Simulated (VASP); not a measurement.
# AlC3H9 in VASP: settings compared

The runs below take AlC3H9 through relaxation of the atoms, single point, with PBE+D3(BJ), PBE, RPBE, RPBE+D3(BJ), optB86b-vdW.

All numbers are computed with VASP 6.6.1; they aren't measurements. Logs are shortened: lines on timing, memory, paths and dates and some standing lists are left out, and cuts for length are marked.

### 1 The structure

The cell holds a molecule in a box, 13 atoms: a = 15.282 Å, b = 15.782 Å, c = 16.282 Å, α = 90.00°, β = 90.00°, γ = 90.00°.

### 2 Relaxation of the atoms, PBE+D3(BJ)

File INCAR:

```
PREC = Accurate
ENCUT = 400
EDIFF = 1E-7
ISMEAR = 0
SIGMA = 0.01
LREAL = False
LASPH = True
NELM = 60
ALGO = Normal
ISIF = 2
LWAVE = False
LCHARG = False
GGA = PE
IVDW = 12
IBRION = 2
NSW = 120
EDIFFG = -0.03
ISYM = 0
```

File KPOINTS:

```
regular mesh
0
Gamma
  1 1 1
```

File POSCAR:

```
AlH9C3
1.0
   15.2819854619      0.0000000000      0.0000000000
    0.0000000000     15.7819854619      0.0000000000
    0.0000000000      0.0000000000     16.2819854619
Al C H
1 3 9
Selective dynamics
Direct
    0.5005751793      0.5030898572      0.5001801658  F F F
    0.5501099583      0.4176049277      0.5776087330  T T T
    0.3943464496      0.5690642864      0.5315350792  T T T
    0.5560063293      0.5227758558      0.3908669581  T T T
    0.6039019139      0.3813938742      0.5503306384  T T T
    0.5759358481      0.4465103124      0.6337570433  T T T
    0.5011197576      0.3714295313      0.5977853806  T T T
    0.3863885622      0.6262084279      0.4940907627  T T T
    0.3339011863      0.5325229569      0.5243387519  T T T
    0.3957483980      0.5895804975      0.5957843830  T T T
    0.5138785189      0.5026819138      0.3400591111  T T T
    0.6178502906      0.4884836588      0.3837799682  T T T
    0.5702376078      0.5898400994      0.3798830247  T T T
```

Potentials or basis: VASP PAW PBE potentials, release 64 (Al, C, H).

Run with:

```sh
$ cat potpaw_PBE.64/Al/POTCAR potpaw_PBE.64/C/POTCAR potpaw_PBE.64/H/POTCAR > POTCAR
$ mpirun -np 4 vasp_gam > vasp.out
```

OUTCAR:

```text
PREC = Accurate
   ENCUT = 400
   EDIFF = 1E-7
   ISMEAR = 0
   LREAL = False
   LASPH = True
   NELM = 60
   ISIF = 2
   GGA = PE
   IVDW = 12
   IBRION = 2
   NSW = 120
   EDIFFG = -0.03
   ISYM = 0
 IVDW          = 12

 ion  position               nearest neighbor table
   1  0.501  0.503  0.500-   3 2.00   4 2.00   2 2.00
   2  0.550  0.418  0.578-   7 1.10   5 1.10   6 1.10   1 2.00
   3  0.394  0.569  0.532-   9 1.10  10 1.10   8 1.10   1 2.00
   4  0.556  0.523  0.391-  11 1.10  12 1.10  13 1.10   1 2.00
   5  0.604  0.381  0.550-   2 1.10
   6  0.576  0.447  0.634-   2 1.10
   7  0.501  0.371  0.598-   2 1.10
   8  0.386  0.626  0.494-   3 1.10
   9  0.334  0.533  0.524-   3 1.10
  10  0.396  0.590  0.596-   3 1.10
  11  0.514  0.503  0.340-   4 1.10
  12  0.618  0.488  0.384-   4 1.10
  13  0.570  0.590  0.380-   4 1.10

IMPORTANT INFORMATION: All symmetrisations will be switched off!
NOSYMM: (Re-)initialisation of all symmetry stuff for point group C_1.

----------------------------------------------------------------------------------------

                                     Primitive cell

  volume of cell :    3926.8904

  direct lattice vectors                    reciprocal lattice vectors
    15.281985462  0.000000000  0.000000000     0.065436523  0.000000000  0.000000000
     0.000000000 15.781985462  0.000000000     0.000000000  0.063363384  0.000000000
     0.000000000  0.000000000 16.281985462     0.000000000  0.000000000  0.061417571

  length of vectors
    15.281985462 15.781985462 16.281985462     0.065436523  0.063363384  0.061417571

  position of ions in fractional coordinates (direct lattice)
     0.500575179  0.503089857  0.500180166
     0.550109958  0.417604928  0.577608733
     0.394346450  0.569064286  0.531535079
     0.556006329  0.522775856  0.390866958
     0.603901914  0.381393874  0.550330638
     0.575935848  0.446510312  0.633757043
     0.501119758  0.371429531  0.597785381
     0.386388562  0.626208428  0.494090763
     0.333901186  0.532522957  0.524338752
     0.395748398  0.589580498  0.595784383
     0.513878519  0.502681914  0.340059111
     0.617850291  0.488483659  0.383779968
     0.570237608  0.589840099  0.379883025

  ion indices of the primitive-cell ions
   primitive index   ion index
                 1           1
                 2           2
                 3           3
                 4           4
                 5           5
                 6           6
                 7           7
                 8           8
                 9           9
                10          10
                11          11
                12          12
                13          13

----------------------------------------------------------------------------------------

 KPOINTS: regular mesh

Automatic generation of k-mesh.
 Grid dimensions read from file:
 generate k-points for:    1    1    1

 Generating k-lattice:

  Cartesian coordinates                     Fractional coordinates (reciprocal lattice)
     0.065436523  0.000000000  0.000000000     1.000000000  0.000000000  0.000000000
     0.000000000  0.063363384  0.000000000     0.000000000  1.000000000  0.000000000
     0.000000000  0.000000000  0.061417571     0.000000000  0.000000000  1.000000000

  Length of vectors
     0.065436523  0.063363384  0.061417571

  Shift w.r.t. Gamma in fractional coordinates (k-lattice)
     0.000000000  0.000000000  0.000000000

 Subroutine IBZKPT returns following result:
 ===========================================

 Found      1 irreducible k-points:

 Following reciprocal coordinates:
            Coordinates               Weight
  0.000000  0.000000  0.000000      1.000000
   k-points           NKPTS =      1   k-points in BZ     NKDIM =      1   number of bands    NBANDS=     20
   number of dos      NEDOS =    301   number of ions     NIONS =     13
   total plane-waves  NPLWV = ******
   dimension x,y,z NGX =   100 NGY =  108 NGZ =  108
   dimension x,y,z NGXF=   200 NGYF=  216 NGZF=  216
   ions per type =               1   3   9
   NGX,Y,Z   is equivalent  to a cutoff of  10.88, 11.38, 11.03 a.u.
   NGXF,Y,Z  is equivalent  to a cutoff of  21.76, 22.75, 22.05 a.u.
 SYSTEM =  unknown system
   PREC   = accura    normal or accurate (medium, high low for compatibility)
   ISTART =      0    job   : 0-new  1-cont  2-samecut
   ICHARG =      2    charge: 1-file 2-atom 10-const
   ISPIN  =      1    spin polarized calculation?
   LNONCOLLINEAR =      F non collinear calculations
   LSORBIT =      F    spin-orbit coupling
   LASPH  =      T    aspherical Exc in radial PAW
   ENCUT  =  400.0 eV  29.40 Ry    5.42 a.u.  24.92 25.74 26.55*2*pi/ulx,y,z
   NELM   =     60;   NELMIN=  2; NELMDL= -5     # of ELM steps
   EDIFF  = 0.1E-06   stopping-criterion for ELM
   LREAL  =      F    real-space projection
   EDIFFG = -.3E-01   stopping-criterion for IOM
   NSW    =    120    number of steps for IOM
   IBRION =      2    ionic relax: 0-MD 1-quasi-New 2-CG
   NFREE  =      1    steps in history (QN), initial steepest desc. (CG)
   ISIF   =      2    stress and relaxation
   ISYM   =      0    0-nonsym 1-usesym 2-fastsym
   POTIM  = 0.5000    time-step for ionic-motion
   TEBEG  =    0.0;   TEEND  =   0.0 temperature during run
   PSTRESS=    0.0 pullay stress
   NELECT =      24.0000    total number of electrons
   NUPDOWN=      -1.0000    fix difference up-down
   EMIN   =  10.00;   EMAX   =-10.00  energy-range for DOS
   EFERMI =   0.00;   METHOD = LEGACY
   ISMEAR =     0;   SIGMA  =   0.01  broadening in eV -4-tet -1-fermi 0-gaus
   EFERMI_NEDOS =   21; number of points for ismear=-14 and -15
   IALGO  =     38    algorithm
   IMIX   =      4    mixing-type and parameters
     AMIX     =   0.40;   BMIX     =  1.00
     AMIX_MAG =   1.60;   BMIX_MAG =  1.00
  volume/ion in A,a.u.               =     302.07      2038.46
  Fermi-wavevector in a.u.,A,eV,Ry     =   0.299315  0.565624  1.218942  0.089590
  Thomas-Fermi vector in A             =   1.166590
   LORBIT       =      0    0 simple, 1 ext, 2 COOP (PROOUT), +10 PAW based schemes
   GGA     = PE    functional components
   LHFCALC =     F    Hartree Fock is set to
   AEXX    =    0.0000 exact exchange contribution
   IVDW    =    12    specifies the selected vdW correction
   LEPSILON=     F    determine dielectric tensor
   LRPA    =     F    only Hartree local field effects (RPA)
 conjugate gradient relaxation of ions
 non-spin polarized calculation
 Gauss-broadening in eV      SIGMA  =   0.01
  energy-cutoff  :      400.00
  volume of cell :     3926.89
 maximum number of plane-waves:     35650
 NGX is ok and might be reduce to    98
   NGX = 49   NGY = 51   NGZ = 53

--------------------------------------- Ionic step        1  -------------------------------------------

 number of electron      23.9999996 magnetization

 Free energy of the ion-electron system (eV)
  ---------------------------------------------------
  ext. energy  EPLUGINS =         0.00000000
  ---------------------------------------------------
  free energy    TOTEN  =       -63.50446012 eV

  energy without entropy =      -63.50446012  energy(sigma->0) =      -63.50446012

------------------------ aborting loop because EDIFF is reached ----------------------------------------

 Edisp (eV)   -0.20914

 E8    (eV) :    -0.0668

  FORCE on cell =-STRESS in cart. coord.  units (eV):
  Direction    XX          YY          ZZ          XY          YZ          ZX
  --------------------------------------------------------------------------------------
  -------------------------------------------------------------------------------------
  Total      -0.98822    -0.71936    -1.33969     0.74024     0.54147     0.40123
  in kB      -0.40319    -0.29350    -0.54660     0.30202     0.22092     0.16370
  external pressure =       -0.41 kB  Pullay stress =        0.00 kB
[... 130 lines left out ...]
  FREE ENERGIE OF THE ION-ELECTRON SYSTEM (eV)
  ---------------------------------------------------
  free  energy   TOTEN  =       -63.7272202135 eV

  energy  without entropy=      -63.7272202135  energy(sigma->0) =      -63.72722021

[... ionic steps 4 to 14 ...]

--------------------------------------- Ionic step       15  -------------------------------------------

 number of electron      24.0000003 magnetization

------------------------ aborting loop because EDIFF is reached ----------------------------------------

 Edisp (eV)   -0.21228

 E8    (eV) :    -0.0677
[... 91 lines left out ...]
  energy  without entropy=      -63.7460071229  energy(sigma->0) =      -63.74600712

--------------------------------------- Ionic step       17  -------------------------------------------

 number of electron      24.0000003 magnetization

 Free energy of the ion-electron system (eV)
  ---------------------------------------------------
  ext. energy  EPLUGINS =         0.00000000
  ---------------------------------------------------
  free energy    TOTEN  =       -63.53381382 eV

  energy without entropy =      -63.53381382  energy(sigma->0) =      -63.53381382

 E-fermi :  -6.0751     XC(G=0):  -0.4756

 val. band max:       -6.1296177036   @ k =   0.0000   0.0000   0.0000
 cond. band min:      -1.0666324770   @ k =   0.0000   0.0000   0.0000
 fundamental gap:      5.0629852266
 Fermi energy:        -6.0751256176

 k-point     1 :       0.0000    0.0000    0.0000
  band No.  band energies     occupation
      1     -16.4710      2.00000
      2     -16.1251      2.00000
      3     -16.1165      2.00000
      4      -9.2899      2.00000
      5      -9.2684      2.00000
      6      -9.2506      2.00000
[... 12 lines left out ...]
     19       0.5148      0.00000
     20       0.5458      0.00000
[... 42 lines left out ...]
  FREE ENERGIE OF THE ION-ELECTRON SYSTEM (eV)
  ---------------------------------------------------
  free  energy   TOTEN  =       -63.7460859688 eV

  energy  without entropy=      -63.7460859688  energy(sigma->0) =      -63.74608597

 reached required accuracy - stopping structural energy minimisation
```

Wall time 5.7 min (4 MPI ranks of Intel Xeon 6975P-C (Granite Rapids), shared host); peak memory 0.74 GiB.

Results:

```yaml
Free_energy: -63.7461 eV
Energy_gained_by_relaxing: 2.5 meV/atom
Ionic_steps: 17
Gap_between_the_frontier_levels: 5.06 eV
Dispersion_energy_per_atom: -0.016 eV
```

Step by step:
```csv
step,energy change (eV),largest force (eV/Å),pressure (GPa)
1,0.0000,0.4875,-0.04
2,0.0068,0.5943,-0.10
3,-0.0136,0.1496,-0.07
4,-0.0177,0.1130,-0.07
5,-0.0197,0.3072,-0.07
6,-0.0210,0.2844,-0.07
7,-0.0245,0.2155,-0.06
8,-0.0290,0.1268,-0.06
9,-0.0285,0.2323,-0.04
10,-0.0303,0.0809,-0.05
11,-0.0308,0.0647,-0.05
12,-0.0317,0.0574,-0.04
13,-0.0317,0.1416,-0.03
14,-0.0320,0.0917,-0.04
15,-0.0324,0.0558,-0.04
16,-0.0324,0.0556,-0.04
17,-0.0325,0.0528,-0.04
```

Final structure:
```xyz
13
Lattice="15.2820 0.0000 0.0000 0.0000 15.7820 0.0000 0.0000 0.0000 16.2820" Properties=species:S:1:pos:R:3 pbc="T T T"
Al    7.6498    7.9398    8.1439
C     8.3972    6.6063    9.3788
C     6.0567    8.9743    8.6468
C     8.4934    8.2419    6.3949
H     9.2264    6.0338    8.9360
H     8.7817    7.0850   10.2958
H     7.6318    5.8867    9.7140
H     5.9267    9.8765    8.0295
H     5.1409    8.3699    8.5250
H     6.0776    9.2847    9.7039
H     7.8253    7.9261    5.5750
H     9.4415    7.6965    6.2727
H     8.6937    9.3125    6.2216
```

Caveat: the cutoff is under 1.25 times the usual one of these potentials, so pressure, stress and relaxed cells hold a basis-set (Pulay) error. PBE gaps usually lie below the measured ones, often by a third to a half.

### 3 Single point, PBE

Edit INCAR of step 2 so:

```diff
@@ -13,6 +13,3 @@
 GGA = PE
-IVDW = 12
-IBRION = 2
-NSW = 120
-EDIFFG = -0.03
+NBANDS = 24
 ISYM = 0
```

KPOINTS is that of step 2.

File POSCAR:

```
AlH9C3                                  
1.0
   15.2819854619      0.0000000000      0.0000000000
    0.0000000000     15.7819854619      0.0000000000
    0.0000000000      0.0000000000     16.2819854619
  Al              C               H             
     1     3     9
Selective dynamics
Direct
     0.5005751793000002    0.5030898572000027    0.5001801658000034   F   F   F
     0.5494805722356698    0.4185978943585602    0.5760254493676656   T   T   T
     0.3963278483586036    0.5686436129765727    0.5310676356639704   T   T   T
     0.5557802140583713    0.5222368272876372    0.3927567250213447   T   T   T
     0.6037434670420690    0.3823209598236220    0.5488269791741276   T   T   T
     0.5746444059573894    0.4489319065485531    0.6323445919410039   T   T   T
     0.4993974413997969    0.3730007858616574    0.5966086009567548   T   T   T
     0.3878203852645996    0.6258101462084393    0.4931510678069243   T   T   T
     0.3364034468449175    0.5303434743505197    0.5235822485854498   T   T   T
     0.3976987671916522    0.5883092241302764    0.5959923920700647   T   T   T
     0.5120573085379548    0.5022226196259332    0.3424006905304213   T   T   T
     0.6178168553633986    0.4876786199131026    0.3852562322421447   T   T   T
     0.5688840622858907    0.5900712898048532    0.3821182955781692   T   T   T
```

Potentials or basis: VASP PAW PBE potentials, release 64 (Al, C, H).

Run with:

```sh
$ cat potpaw_PBE.64/Al/POTCAR potpaw_PBE.64/C/POTCAR potpaw_PBE.64/H/POTCAR > POTCAR
$ mpirun -np 4 vasp_gam > vasp.out
```

OUTCAR:

```text
PREC = Accurate
   ENCUT = 400
   EDIFF = 1E-7
   ISMEAR = 0
   LREAL = False
   LASPH = True
   NELM = 60
   ISIF = 2
   GGA = PE
   ISYM = 0

 ion  position               nearest neighbor table
   1  0.501  0.503  0.500-   3 1.97   2 1.97   4 1.97
   2  0.549  0.419  0.576-   5 1.10   7 1.10   6 1.10   1 1.97
   3  0.396  0.569  0.531-   8 1.10  10 1.10   9 1.10   1 1.97
   4  0.556  0.522  0.393-  12 1.10  13 1.10  11 1.10   1 1.97
   5  0.604  0.382  0.549-   2 1.10
[... 197 lines left out ...]

 VOLUME and BASIS-vectors are now :
 -----------------------------------------------------------------------------
  energy-cutoff  :      400.00
  volume of cell :     3926.89
      direct lattice vectors                 reciprocal lattice vectors
    15.281985462  0.000000000  0.000000000     0.065436523  0.000000000  0.000000000
     0.000000000 15.781985462  0.000000000     0.000000000  0.063363384  0.000000000
     0.000000000  0.000000000 16.281985462     0.000000000  0.000000000  0.061417571

 POSITION                                       TOTAL-FORCE (eV/Angst)
 -----------------------------------------------------------------------------------
      7.64978      7.93976      8.14393         0.046882      0.001338     -0.023744
      8.39715      6.60631      9.37884        -0.005807     -0.020481      0.027617
      6.05668      8.97433      8.64684        -0.024018      0.012279      0.012900
      8.49343      8.24193      6.39486         0.003863      0.012519     -0.029081
      9.22640      6.03378      8.93599        -0.006589     -0.007477      0.007666
      8.78171      7.08504     10.29583         0.002596      0.009301      0.008032
      7.63178      5.88669      9.71397        -0.004651     -0.014706      0.007055
      5.92667      9.87653      8.02948        -0.007182      0.007962      0.006653
      5.14091      8.36987      8.52496        -0.007361     -0.013641     -0.003903
      6.07763      9.28469      9.70394        -0.000908      0.008166      0.007379
      7.82525      7.92607      5.57496        -0.006879     -0.007892     -0.009155
      9.44147      7.69654      6.27274         0.001353      0.005186     -0.009298
      8.69368      9.31250      6.22164         0.008702      0.007447     -0.002121
 -----------------------------------------------------------------------------------
    total drift:                               -0.000494     -0.000430      0.000254

  FREE ENERGIE OF THE ION-ELECTRON SYSTEM (eV)
  ---------------------------------------------------
  free  energy   TOTEN  =       -63.5338145397 eV

  energy  without entropy=      -63.5338145397  energy(sigma->0) =      -63.53381454
```

stdout:

```text
POSCAR found type information on POSCAR AlC H
 POSCAR found :  3 types and      13 ions
 scaLAPACK will be used
 LDA part: xc-table for (Slater+PW92), standard interpolation
 POSCAR, INCAR and KPOINTS ok, starting setup
 FFT: planning ... GRIDC
 FFT: planning ... GRID_SOFT
 FFT: planning ... GRID
 WAVECAR not read
 entering main loop
```

Run time: 43 s. Hardware: 4 MPI ranks of Intel Xeon 6975P-C (Granite Rapids), shared host; peak memory 0.71 GiB.

What came out:

```yaml
Free_energy: -63.5338 eV
Largest_force: 0.053 eV/Å
Gap_between_the_frontier_levels: 5.06 eV
```

Forces in eV/Å, atoms in the order of the input:
```
Al   0.047  0.001 -0.024
C   -0.006 -0.020  0.028
C   -0.024  0.012  0.013
C    0.004  0.013 -0.029
H   -0.007 -0.007  0.008
H    0.003  0.009  0.008
H   -0.005 -0.015  0.007
H   -0.007  0.008  0.007
H   -0.007 -0.014 -0.004
H   -0.001  0.008  0.007
H   -0.007 -0.008 -0.009
H    0.001  0.005 -0.009
H    0.009  0.007 -0.002
```

Caveat: the cutoff is under 1.25 times the usual one of these potentials, so pressure, stress and relaxed cells hold a basis-set (Pulay) error.

(Continued in part 2 of 3.)
